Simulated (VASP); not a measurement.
OSZICAR of a VASP run on Er (hcp):

### OSZICAR
```
       N       E                     dE             d eps       ncg     rms          rms(c)
DAV:   1     0.456691976955E+02    0.45669E+02   -0.87733E+03  2847   0.137E+03
DAV:   2    -0.697177170967E+01   -0.52641E+02   -0.51497E+02  2799   0.535E+02
DAV:   3    -0.932343670928E+01   -0.23517E+01   -0.22542E+01  2966   0.557E+01
DAV:   4    -0.941465566576E+01   -0.91219E-01   -0.90248E-01  3014   0.987E+00
DAV:   5    -0.941839440894E+01   -0.37387E-02   -0.37265E-02  2878   0.172E+00    0.246E+01
DAV:   6    -0.940262330384E+01    0.15771E-01   -0.34912E-02  2801   0.335E+00    0.146E+01
DAV:   7    -0.940428442794E+01   -0.16611E-02   -0.62845E-02  2730   0.447E+00    0.346E-01
DAV:   8    -0.940390464480E+01    0.37978E-03   -0.38319E-03  2706   0.995E-01    0.702E-02
DAV:   9    -0.940390122465E+01    0.34201E-05   -0.21969E-04  2819   0.200E-01    0.307E-02
DAV:  10    -0.940389763543E+01    0.35892E-05   -0.20314E-05  2811   0.595E-02    0.337E-02
DAV:  11    -0.940389779076E+01   -0.15533E-06   -0.72616E-07  1632   0.153E-02
   1 F= -.94038978E+01 E0= -.94048140E+01  d E =-.940390E+01
       N       E                     dE             d eps       ncg     rms          rms(c)
DAV:   1    -0.957438798527E+01   -0.17049E+00   -0.31888E+00  2472   0.291E+01    0.250E+00
DAV:   2    -0.947072388169E+01    0.10366E+00   -0.26006E-01  2275   0.833E+00    0.112E+00
DAV:   3    -0.941993344857E+01    0.50790E-01   -0.11450E-01  2526   0.581E+00    0.445E-01
DAV:   4    -0.941981142595E+01    0.12202E-03   -0.77228E-03  2654   0.140E+00    0.338E-01
DAV:   5    -0.941997787969E+01   -0.16645E-03   -0.97177E-04  2744   0.489E-01    0.310E-02
DAV:   6    -0.941995338023E+01    0.24499E-04   -0.75330E-05  2810   0.149E-01    0.219E-02
DAV:   7    -0.941994730569E+01    0.60745E-05   -0.11082E-05  2623   0.426E-02    0.281E-03
DAV:   8    -0.941994702671E+01    0.27898E-06   -0.56573E-07  1302   0.168E-02
   2 F= -.94199470E+01 E0= -.94211556E+01  d E =-.160492E-01
       N       E                     dE             d eps       ncg     rms          rms(c)
DAV:   1    -0.942248237006E+01   -0.25351E-02   -0.44521E-02  2477   0.323E+00    0.307E-01
DAV:   2    -0.942100989204E+01    0.14725E-02   -0.37910E-03  2349   0.100E+00    0.134E-01
DAV:   3    -0.942028808100E+01    0.72181E-03   -0.15544E-03  2536   0.688E-01    0.505E-02
DAV:   4    -0.942028234547E+01    0.57355E-05   -0.12061E-04  2680   0.177E-01    0.382E-02
DAV:   5    -0.942028487923E+01   -0.25338E-05   -0.13624E-05  2684   0.574E-02    0.386E-03
DAV:   6    -0.942028453030E+01    0.34893E-06   -0.55556E-07  1057   0.193E-02
   3 F= -.94202845E+01 E0= -.94214486E+01  d E =-.163867E-01
       N       E                     dE             d eps       ncg     rms          rms(c)
DAV:   1    -0.942032803171E+01   -0.43152E-04   -0.93235E-04  2502   0.482E-01    0.459E-02
DAV:   2    -0.942029626689E+01    0.31765E-04   -0.80534E-05  2327   0.149E-01    0.198E-02
DAV:   3    -0.942028105705E+01    0.15210E-04   -0.32493E-05  2546   0.985E-02    0.725E-03
DAV:   4    -0.942028080895E+01    0.24810E-06   -0.17712E-06  1198   0.272E-02
   4 F= -.94202808E+01 E0= -.94214379E+01  d E =-.163830E-01
       N       E                     dE             d eps       ncg     rms          rms(c)
DAV:   1    -0.942298949785E+01   -0.27084E-02   -0.95260E-02  2486   0.391E+00    0.223E-01
DAV:   2    -0.942175332875E+01    0.12362E-02   -0.24801E-03  2811   0.741E-01    0.127E-01
DAV:   3    -0.942114653024E+01    0.60680E-03   -0.70842E-04  3131   0.324E-01    0.614E-02
DAV:   4    -0.942114126054E+01    0.52697E-05   -0.11206E-04  2771   0.964E-02    0.293E-02
DAV:   5    -0.942114160707E+01   -0.34653E-06   -0.42619E-06  2021   0.301E-02
   5 F= -.94211416E+01 E0= -.94224617E+01  d E =-.860798E-03
       N       E                     dE             d eps       ncg     rms          rms(c)
DAV:   1    -0.942213479827E+01   -0.99354E-03   -0.44002E-02  2491   0.265E+00    0.155E-01
DAV:   2    -0.942156590651E+01    0.56889E-03   -0.11370E-03  2811   0.503E-01    0.844E-02
DAV:   3    -0.942128545201E+01    0.28045E-03   -0.33226E-04  3131   0.220E-01    0.378E-02
DAV:   4    -0.942128354781E+01    0.19042E-05   -0.51922E-05  2779   0.652E-02    0.187E-02
DAV:   5    -0.942128368932E+01   -0.14151E-06   -0.11383E-06  1324   0.202E-02
   6 F= -.94212837E+01 E0= -.94226863E+01  d E =-.100288E-02
```

Problem. Which electronic solver shows in the log?

Solution. It is blocked Davidson (ALGO = Normal, or the opening steps of other solvers). The INCAR had ALGO = Normal.

Problem. Can the final energy be trusted as converged?

Solution. The run converged. It stopped with EDIFF = 1E-6, NELM = 100, NSW = 60 and EDIFFG = -0.01 after 6 ionic steps (AM05 GGA, plane waves, VASP's PBE PAW potentials (set 64)). The 4f electrons are frozen in the core of the lanthanide potential, so the 4f levels and their magnetism are missing. Energy and stress use the plane-wave basis of the starting cell.

The compound is Er in the hcp structure. This run relaxes it. Symmetry was kept, so distortions that lower it aren't found.
